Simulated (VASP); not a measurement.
# LuBr5 (P6/mmm) in VASP: further runs

Runs on LuBr5. Level: PBE. Tasks: single point.

All numbers are computed with VASP 6.6.1; they aren't measurements. Logs are shortened: lines on timing, memory, paths and dates and some standing lists are left out, and cuts for length are marked.

## 1. The cell of the first run

Symmetry: P6/mmm, No. 191, hexagonal system. Conventional cell: a = 5.577 Å, b = 5.577 Å, c = 7.389 Å, α = 90.00°, β = 90.00°, γ = 120.00°. Lu (site symmetry 6/mmm) is surrounded by 6 Br at 3.22 Å. Around Br (site symmetry -6m2) lie 3 Lu at 3.22 Å and 3 Br at 3.22 Å. Around Br (site symmetry mmm) lie 4 Br at 2.79 Å.

The cell was built by a generator and needn't be a form met in nature.

## 2. Single point, PBE (species swapped into the PrNi5 type (P6/mmm, No. 191))

INCAR

```
ALGO = Fast ; EDIFF = 1E-6
ENCUT = 520 ; GGA = PE
ISIF = 2 ; ISMEAR = 0
LASPH = T ; LCHARG = T
LELF = T ; LREAL = F
LVHAR = T ; LWAVE = F
NBANDS = 39 ; NELM = 100
PREC = Accurate ; SIGMA = 0.1
```

KPOINTS

```
k-points
0
Gamma
  9 9 8
```

POSCAR

```
LuBr5
1.0
    5.5768446636      0.0000000000      0.0000000000
   -2.7884223318      4.8296891517      0.0000000000
    0.0000000000      0.0000000000      7.3886921055
Lu Br
1 5
Direct
    0.0000000000      0.0000000000      0.0000000000
    0.3333333333      0.6666666667      0.0000000000
    0.6666666667      0.3333333333      0.0000000000
    0.5000000000      0.0000000000      0.5000000000
    0.5000000000      0.5000000000      0.5000000000
    0.0000000000      0.5000000000      0.5000000000
```

Potentials or basis: VASP PAW PBE potentials, release 64 (Lu, Br).

Run with:

```sh
cat potpaw_PBE.64/Lu/POTCAR potpaw_PBE.64/Br/POTCAR > POTCAR
mpirun -np 1 vasp_std > vasp.out
```

OUTCAR:

```text
EDIFF = 1E-6
   ENCUT = 520
   GGA = PE
   ISIF = 2
   ISMEAR = 0
   LASPH = T
   LREAL = F
   NELM = 100
   PREC = Accurate

 ion  position               nearest neighbor table
   1  0.000  0.000  0.000-   2 3.22   3 3.22   3 3.22   2 3.22   3 3.22   2 3.22
   2  0.333  0.667  0.000-   1 3.22   1 3.22   1 3.22
   3  0.667  0.333  0.000-   1 3.22   1 3.22   1 3.22
   4  0.500  0.000  0.500-   5 2.79   6 2.79   5 2.79   6 2.79
   5  0.500  0.500  0.500-   6 2.79   6 2.79   4 2.79   4 2.79
   6  0.000  0.500  0.500-   5 2.79   5 2.79   4 2.79   4 2.79

  LATTYP: Found a hexagonal cell.
 ALAT       =     5.5768446636
 C/A-ratio  =     1.3248875576

  Lattice vectors:

 A1 = (   5.5768446636,   0.0000000000,   0.0000000000)
 A2 = (  -2.7884223318,   4.8296891517,   0.0000000000)
 A3 = (   0.0000000000,   0.0000000000,   7.3886921055)

Analysis of symmetry for initial positions (statically):
=====================================================================
 Subroutine PRICEL returns:
 Original cell was already a primitive cell.

 Routine SETGRP: Setting up the symmetry group for a
 hexagonal supercell.

 Subroutine GETGRP returns: Found 24 space group operations
 (whereof 24 operations were pure point group operations)
 out of a pool of 24 trial point group operations.

The static configuration has the point symmetry D_6h.

Analysis of symmetry for dynamics (positions and initial velocities):
=====================================================================
 Subroutine PRICEL returns:
 Original cell was already a primitive cell.

 Routine SETGRP: Setting up the symmetry group for a
 hexagonal supercell.

 Subroutine GETGRP returns: Found 24 space group operations
 (whereof 24 operations were pure point group operations)
 out of a pool of 24 trial point group operations.

The dynamic configuration has the point symmetry D_6h.

 Subroutine INISYM returns: Found 24 space group operations
 (whereof 24 operations are pure point group operations),
 and found     1 'primitive' translations

----------------------------------------------------------------------------------------

                                     Primitive cell

  volume of cell :     199.0102

[... 97 lines left out ...]
   LREAL  =      F    real-space projection
   EDIFFG = 0.1E-04   stopping-criterion for IOM
   NSW    =      0    number of steps for IOM
   IBRION =     -1    ionic relax: 0-MD 1-quasi-New 2-CG
   NFREE  =      0    steps in history (QN), initial steepest desc. (CG)
   ISIF   =      2    stress and relaxation
   ISYM   =      2    0-nonsym 1-usesym 2-fastsym
   POTIM  = 0.5000    time-step for ionic-motion
   TEBEG  =    0.0;   TEEND  =   0.0 temperature during run
   PSTRESS=    0.0 pullay stress
   NELECT =      60.0000    total number of electrons
   NUPDOWN=      -1.0000    fix difference up-down
   EMIN   =  10.00;   EMAX   =-10.00  energy-range for DOS
   EFERMI =   0.00;   METHOD = LEGACY
   ISMEAR =     0;   SIGMA  =   0.10  broadening in eV -4-tet -1-fermi 0-gaus
   EFERMI_NEDOS =   21; number of points for ismear=-14 and -15
   IALGO  =     68    algorithm
   IMIX   =      4    mixing-type and parameters
     AMIX     =   0.40;   BMIX     =  1.00
     AMIX_MAG =   1.60;   BMIX_MAG =  1.00
  volume/ion in A,a.u.               =      33.17       223.83
  Fermi-wavevector in a.u.,A,eV,Ry     =   1.097742  2.074431 16.395521  1.205037
  Thomas-Fermi vector in A             =   2.234107
   LORBIT       =      0    0 simple, 1 ext, 2 COOP (PROOUT), +10 PAW based schemes
   GGA     = PE    functional components
   LHFCALC =     F    Hartree Fock is set to
   AEXX    =    0.0000 exact exchange contribution
   IVDW    =     0    specifies the selected vdW correction
   LEPSILON=     F    determine dielectric tensor
   LRPA    =     F    only Hartree local field effects (RPA)
 non-spin polarized calculation
 RMM-DIIS sequential band-by-band and
 Gauss-broadening in eV      SIGMA  =   0.10
  energy-cutoff  :      520.00
  volume of cell :      199.01
 maximum number of plane-waves:      5385
 NGX is ok and might be reduce to    42
   NGX = 21   NGY = 21   NGZ = 27

 number of electron      60.0000008 magnetization

 Free energy of the ion-electron system (eV)
  ---------------------------------------------------
  ext. energy  EPLUGINS =         0.00000000
  ---------------------------------------------------
  free energy    TOTEN  =       -14.58200934 eV

  energy without entropy =      -14.55956604  energy(sigma->0) =      -14.57078769

 E-fermi :   2.0839     XC(G=0):  -8.2893

 val. band max:        2.0243277480   @ k =   0.2222   0.0000   0.5000
 cond. band min:       2.0853585652   @ k =   0.1111   0.1111   0.3750
 fundamental gap:      0.0610308172
 Fermi energy:         2.0838964961

 k-point     1 :       0.0000    0.0000    0.0000
  band No.  band energies     occupation
      1     -57.4747      2.00000
      2     -28.1403      2.00000
      3     -27.9450      2.00000
      4     -27.9450      2.00000
      5     -14.7627      2.00000
      6     -14.1134      2.00000
[... 997 lines left out ...]
     38       4.8768      0.00000
     39       7.4035      0.00000

 [... further k-points ...]

------------------------ aborting loop because EDIFF is reached ----------------------------------------

  FORCE on cell =-STRESS in cart. coord.  units (eV):
  Direction    XX          YY          ZZ          XY          YZ          ZX
  --------------------------------------------------------------------------------------
  -------------------------------------------------------------------------------------
  Total       -0.3692761     -0.3692761     -0.4010929      0.0000000     -0.0000000      0.0000000
  in kB       -2.9729426     -2.9729426     -3.2290912      0.0000000     -0.0000000      0.0000000
  external PRESSURE =      -3.0583255 kB  Pullay stress =       0.0000000 kB

 VOLUME and BASIS-vectors are now :
 -----------------------------------------------------------------------------
  energy-cutoff  :      520.00
  volume of cell :      199.01
      direct lattice vectors                 reciprocal lattice vectors
     5.576844664  0.000000000  0.000000000     0.179312866  0.103526331  0.000000000
    -2.788422332  4.829689152  0.000000000     0.000000000  0.207052663  0.000000000
     0.000000000  0.000000000  7.388692105     0.000000000  0.000000000  0.135341950

 POSITION                                       TOTAL-FORCE (eV/Angst)
 -----------------------------------------------------------------------------------
      0.00000      0.00000      0.00000         0.000000      0.000000      0.000000
     -0.00000      3.21979      0.00000         0.000000      0.000000      0.000000
      2.78842      1.60990      0.00000        -0.000000      0.000000     -0.000000
      2.78842      0.00000      3.69435         0.000000      0.000000      0.000000
      1.39421      2.41484      3.69435         0.000000      0.000000      0.000000
     -1.39421      2.41484      3.69435         0.000000      0.000000      0.000000
 -----------------------------------------------------------------------------------
    total drift:                                0.000000     -0.000000      0.000000

  FREE ENERGIE OF THE ION-ELECTRON SYSTEM (eV)
  ---------------------------------------------------
  free  energy   TOTEN  =       -14.5820093414 eV

  energy  without entropy=      -14.5595660411  energy(sigma->0) =      -14.57078769
```

stdout:

```text
POSCAR found type information on POSCAR LuBr
 POSCAR found :  2 types and       6 ions
 scaLAPACK will be used
 LDA part: xc-table for (Slater+PW92), standard interpolation
 POSCAR, INCAR and KPOINTS ok, starting setup
 FFT: planning ... GRIDC
 FFT: planning ... GRID_SOFT
 FFT: planning ... GRID
 WAVECAR not read
 entering main loop
WARNING in EDDRMM: call to ZHEGV failed, returncode =   8  4     19
WARNING in EDDRMM: call to ZHEGV failed, returncode =   8  4     24
WARNING in EDDRMM: call to ZHEGV failed, returncode =   8  4     19
WARNING in EDDRMM: call to ZHEGV failed, returncode =   6  3     29
WARNING in EDDRMM: call to ZHEGV failed, returncode =   8  4     27
WARNING in EDDRMM: call to ZHEGV failed, returncode =   8  4     26
WARNING in EDDRMM: call to ZHEGV failed, returncode =   8  4     19
WARNING in EDDRMM: call to ZHEGV failed, returncode =   8  4     22
WARNING in EDDRMM: call to ZHEGV failed, returncode =   8  4     28
WARNING in EDDRMM: call to ZHEGV failed, returncode =   6  3     26
[... 24 lines left out ...]
WARNING in EDDRMM: call to ZHEGV failed, returncode =   6  3     19
WARNING in EDDRMM: call to ZHEGV failed, returncode =   8  4     19
WARNING in EDDRMM: call to ZHEGV failed, returncode =   6  3     36
WARNING in EDDRMM: call to ZHEGV failed, returncode =   6  3     19
WARNING in EDDRMM: call to ZHEGV failed, returncode =   8  4     36
WARNING in EDDRMM: call to ZHEGV failed, returncode =   8  4     19
WARNING in EDDRMM: call to ZHEGV failed, returncode =   6  3     23
WARNING in EDDRMM: call to ZHEGV failed, returncode =   6  3     37
WARNING in EDDRMM: call to ZHEGV failed, returncode =   8  4     19
WARNING in EDDRMM: call to ZHEGV failed, returncode =   6  3     19
```

It took 20 min on 1 thread of AMD EPYC 9R45 (Zen 5), shared host; peak memory 0.56 GiB.

Results:

```yaml
Free_energy: -14.5820 eV
Pressure: -0.3 GPa
Band_gap_on_the_k_mesh: none (metal or under the smearing width)
```

Caveat: this functional lacks dispersion, which binds the layers, so the pressure and a relaxed spacing across them are unreliable. Spin-orbit coupling is left out, which matters for the levels of Lu.

## 3. Single point, PBE (species swapped into the PrNi5 type (P6/mmm, No. 191))

INCAR

```
SYSTEM = LuBr5
PREC = Accurate ; ENCUT = 520
EDIFF = 1E-7 ; ISMEAR = 0
SIGMA = 0.1 ; LREAL = .FALSE.
LASPH = .TRUE. ; NELM = 100
ALGO = Normal ; ISIF = 2
LWAVE = .FALSE. ; LCHARG = .TRUE.
GGA = PE ; LELF = .TRUE.
LVHAR = .TRUE. ; NBANDS = 39
```

KPOINTS

```
Automatic mesh
0
G
  3 3 4
  0 0 0
```

POSCAR

```
LuBr5
1.0
    6.6376163000      0.0000000000      0.0000000000
   -3.3188081500      5.7483443400      0.0000000000
    0.0000000000      0.0000000000      5.2892669200
Lu Br
1 5
Direct
    0.0000000000      0.0000000000      0.0000000000
    0.3333333300      0.6666666700      0.0000000000
    0.6666666700      0.3333333300      0.0000000000
    0.5000000000      0.0000000000      0.5000000000
    0.5000000000      0.5000000000      0.5000000000
    0.0000000000      0.5000000000      0.5000000000
```

Potentials or basis: VASP PAW PBE potentials, release 64 (Lu, Br).

Run with:

```sh
cat potpaw_PBE.64/Lu/POTCAR potpaw_PBE.64/Br/POTCAR > POTCAR
mpirun -np 1 vasp_std > vasp.out
```

OUTCAR:

```text
SYSTEM = LuBr5
   PREC = Accurate
   ENCUT = 520
   EDIFF = 1E-7
   ISMEAR = 0
   LREAL = .FALSE.
   LASPH = .TRUE.
   NELM = 100
   ISIF = 2
   GGA = PE

 ion  position               nearest neighbor table
   1  0.000  0.000  0.000-
   2  0.333  0.667  0.000-
   3  0.667  0.333  0.000-
   4  0.500  0.000  0.500-
   5  0.500  0.500  0.500-
[... 568 lines left out ...]
  Direction    XX          YY          ZZ          XY          YZ          ZX
  --------------------------------------------------------------------------------------
  -------------------------------------------------------------------------------------
  Total       -6.5184780     -6.5184781      3.8297665      0.0000000     -0.0000000      0.0000000
  in kB      -51.7495272    -51.7495273     30.4041227      0.0000000     -0.0000000      0.0000000
  external PRESSURE =     -24.3649773 kB  Pullay stress =       0.0000000 kB

 VOLUME and BASIS-vectors are now :
 -----------------------------------------------------------------------------
  energy-cutoff  :      520.00
  volume of cell :      201.81
      direct lattice vectors                 reciprocal lattice vectors
     6.637616300  0.000000000  0.000000000     0.150656494  0.086981567  0.000000000
    -3.318808150  5.748344340  0.000000000     0.000000000  0.173963135  0.000000000
     0.000000000  0.000000000  5.289266920     0.000000000  0.000000000  0.189062117

 POSITION                                       TOTAL-FORCE (eV/Angst)
 -----------------------------------------------------------------------------------
      0.00000      0.00000      0.00000         0.000000      0.000000     -0.000000
     -0.00000      3.83223      0.00000         0.000000     -0.000000     -0.000000
      3.31881      1.91611      0.00000        -0.000000      0.000000      0.000000
      3.31881      0.00000      2.64463         0.000000      0.000000     -0.000000
      1.65940      2.87417      2.64463         0.000000      0.000000     -0.000000
     -1.65940      2.87417      2.64463         0.000000      0.000000     -0.000000
 -----------------------------------------------------------------------------------
    total drift:                                0.000000     -0.000000     -0.000000

  FREE ENERGIE OF THE ION-ELECTRON SYSTEM (eV)
  ---------------------------------------------------
  free  energy   TOTEN  =       -10.7919816442 eV

  energy  without entropy=      -10.7114198093  energy(sigma->0) =      -10.75170073
```

stdout:

```text
POSCAR found type information on POSCAR LuBr
 POSCAR found :  2 types and       6 ions
 scaLAPACK will be used
 LDA part: xc-table for (Slater+PW92), standard interpolation
 POSCAR, INCAR and KPOINTS ok, starting setup
 FFT: planning ... GRIDC
 FFT: planning ... GRID_SOFT
 FFT: planning ... GRID
 WAVECAR not read
 entering main loop
```

It took 1.9 min on 1 thread of AMD EPYC 9R45 (Zen 5), shared host; peak memory 0.3 GiB.

Results:

```
Free energy            : -10.7920 eV
Pressure               : -2.4 GPa
Band gap on the k mesh : none (metal or under the smearing width)
```

Stress tensor (GPa, compression positive):
```
-5.17  0.00  0.00
 0.00 -5.17  0.00
 0.00  0.00  3.04
```

Caveat: the k mesh is coarse (spacing up to 0.36 Å⁻¹), so the values aren't converged.
